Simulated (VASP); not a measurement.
# SiC: band edges against strain on one scale

SiC, interface, 64 atoms in the cell. PBE, strained superlattice; PAW potentials Si, C (PBE set).

Units of each material: 4; Strain of each half: 0.01.

## Input

INCAR.step1:
```
SYSTEM = SiC
PREC = Accurate
ENCUT = 600
EDIFF = 1E-7
ISMEAR = 0
SIGMA = 0.05
ALGO = Normal
LREAL = .FALSE.
LASPH = .TRUE.
NELM = 100
LWAVE = .FALSE.
LCHARG = .FALSE.
IBRION = 2
NSW = 30
ISIF = 3
EDIFFG = -0.005
KPAR = 4
```

INCAR.step2:
```
SYSTEM = SiC
PREC = Accurate
ENCUT = 500
EDIFF = 1E-6
ISMEAR = 0
SIGMA = 0.05
ALGO = Normal
LREAL = .FALSE.
LASPH = .TRUE.
NELM = 100
LWAVE = .FALSE.
LCHARG = .FALSE.
LVHAR = .TRUE.
KPAR = 4
```

INCAR.step4, as INCAR.step2 but for:
```
+ NCORE = 2
```

KPOINTS.step1:
```
k-points
0
Gamma
  8 8 5
```

KPOINTS.step2:
```
k-points
0
Gamma
  6 8 4
```

KPOINTS.step4:
```
k-points
0
Gamma
  6 8 1
```

POSCAR.step1:
```
SiC
1.0
    3.0760000000      0.0000000000      0.0000000000
   -1.5380000000      2.6638941400      0.0000000000
    0.0000000000      0.0000000000      5.0480000000
Si C
2 2
Direct
    0.6666666700      0.3333333300      0.5000000000
    0.3333333300      0.6666666700      0.0000000000
    0.6666666700      0.3333333300      0.8850000000
    0.3333333300      0.6666666700      0.3850000000
```

POSCAR.step2:
```
SiC
1.0
    5.0728434670      0.0000000000      0.0000000000
    0.0000000000      3.0911200778      0.0000000000
    0.0000000000      0.0000000000      5.3004372527
Si C
4 4
Direct
    0.5045772880      0.5000000050      0.1666666650
    0.0045772880      0.0000000000      0.3333333350
    0.5045772880      0.0000000050      0.6666666650
    0.0045772880      0.4999999950      0.8333333350
    0.8804227120      0.5000000050      0.1666666650
    0.3804227120      0.0000000000      0.3333333350
    0.8804227120      0.0000000050      0.6666666650
    0.3804227120      0.4999999950      0.8333333350
```

POSCAR.step3:
```
SiC
1.0
    5.0728434670      0.0000000000      0.0000000000
    0.0000000000      3.0911200778      0.0000000000
    0.0000000000      0.0000000000      5.4075167932
Si C
4 4
Direct
    0.5045772880      0.5000000050      0.1666666650
    0.0045772880      0.0000000000      0.3333333350
    0.5045772880      0.0000000050      0.6666666650
    0.0045772880      0.4999999950      0.8333333350
    0.8804227120      0.5000000050      0.1666666650
    0.3804227120      0.0000000000      0.3333333350
    0.8804227120      0.0000000050      0.6666666650
    0.3804227120      0.4999999950      0.8333333350
```

POSCAR.step4:
```
SiC
1.0
    5.0728434670      0.0000000000      0.0000000000
    0.0000000000      3.0911200778      0.0000000000
    0.0000000000      0.0000000000     42.8318161836
Si C
32 32
Direct
    0.5045772880      0.5000000050      0.0206250000
    0.0045772880      0.0000000000      0.0412500000
    0.5045772880      0.0000000050      0.0825000000
    0.0045772880      0.4999999950      0.1031250000
    0.5045772880      0.5000000050      0.1443750000
    0.0045772880      0.0000000000      0.1650000000
    0.5045772880      0.0000000050      0.2062500000
    0.0045772880      0.4999999950      0.2268750000
    0.5045772880      0.5000000050      0.2681250000
    0.0045772880      0.0000000000      0.2887500000
    0.5045772880      0.0000000050      0.3300000000
    0.0045772880      0.4999999950      0.3506250000
    0.5045772880      0.5000000050      0.3918750000
    0.0045772880      0.0000000000      0.4125000000
    0.5045772880      0.0000000050      0.4537500000
    0.0045772880      0.4999999950      0.4743750000
    0.5045772880      0.5000000050      0.5160416660
    0.0045772880      0.0000000000      0.5370833340
    0.5045772880      0.0000000050      0.5791666660
    0.0045772880      0.4999999950      0.6002083340
    0.5045772880      0.5000000050      0.6422916660
    0.0045772880      0.0000000000      0.6633333340
    0.5045772880      0.0000000050      0.7054166660
    0.0045772880      0.4999999950      0.7264583340
    0.5045772880      0.5000000050      0.7685416660
    0.0045772880      0.0000000000      0.7895833340
    0.5045772880      0.0000000050      0.8316666660
    0.0045772880      0.4999999950      0.8527083340
    0.5045772880      0.5000000050      0.8947916660
    0.0045772880      0.0000000000      0.9158333340
    0.5045772880      0.0000000050      0.9579166660
    0.0045772880      0.4999999950      0.9789583340
    0.8804227120      0.5000000050      0.0206250000
    0.3804227120      0.0000000000      0.0412500000
    0.8804227120      0.0000000050      0.0825000000
    0.3804227120      0.4999999950      0.1031250000
    0.8804227120      0.5000000050      0.1443750000
    0.3804227120      0.0000000000      0.1650000000
    0.8804227120      0.0000000050      0.2062500000
    0.3804227120      0.4999999950      0.2268750000
    0.8804227120      0.5000000050      0.2681250000
    0.3804227120      0.0000000000      0.2887500000
    0.8804227120      0.0000000050      0.3300000000
    0.3804227120      0.4999999950      0.3506250000
    0.8804227120      0.5000000050      0.3918750000
    0.3804227120      0.0000000000      0.4125000000
    0.8804227120      0.0000000050      0.4537500000
    0.3804227120      0.4999999950      0.4743750000
    0.8804227120      0.5000000050      0.5160416660
    0.3804227120      0.0000000000      0.5370833340
    0.8804227120      0.0000000050      0.5791666660
    0.3804227120      0.4999999950      0.6002083340
    0.8804227120      0.5000000050      0.6422916660
    0.3804227120      0.0000000000      0.6633333340
    0.8804227120      0.0000000050      0.7054166660
    0.3804227120      0.4999999950      0.7264583340
    0.8804227120      0.5000000050      0.7685416660
    0.3804227120      0.0000000000      0.7895833340
    0.8804227120      0.0000000050      0.8316666660
    0.3804227120      0.4999999950      0.8527083340
    0.8804227120      0.5000000050      0.8947916660
    0.3804227120      0.0000000000      0.9158333340
    0.8804227120      0.0000000050      0.9579166660
    0.3804227120      0.4999999950      0.9789583340
```

Commands (each step's output is kept before the next begins):
```
cat potpaw_PBE.64/Si/POTCAR potpaw_PBE.64/C/POTCAR > POTCAR
cp INCAR.step1 INCAR
cp KPOINTS.step1 KPOINTS
cp POSCAR.step1 POSCAR
mpirun -np 8 vasp_std > vasp.out
rm WAVECAR CHG
cp INCAR.step2 INCAR
cp KPOINTS.step2 KPOINTS
cp POSCAR.step2 POSCAR
mpirun -np 8 vasp_std > vasp.out
rm WAVECAR CHG
cp POSCAR.step3 POSCAR
mpirun -np 8 vasp_std > vasp.out
rm WAVECAR CHG
cp INCAR.step4 INCAR
cp KPOINTS.step4 KPOINTS
cp POSCAR.step4 POSCAR
mpirun -np 8 vasp_std > vasp.out
```

## Result

- Valence top per relative strain along the stack (eV): 2.84
- Conduction bottom per relative strain (eV): 6.06
- Valence top by core potentials (eV): 2.83

Limits: the edges are the highest filled and the lowest empty level on the mesh run, without spin-orbit coupling; the atoms keep their relative places in the strained layers; where strain splits an edge, another branch can lead in the pressed half than in the stretched one.

VASP 6.6.1 took 478 s on 8 cores (Intel Xeon 6975P-C (Granite Rapids)), a shared host.
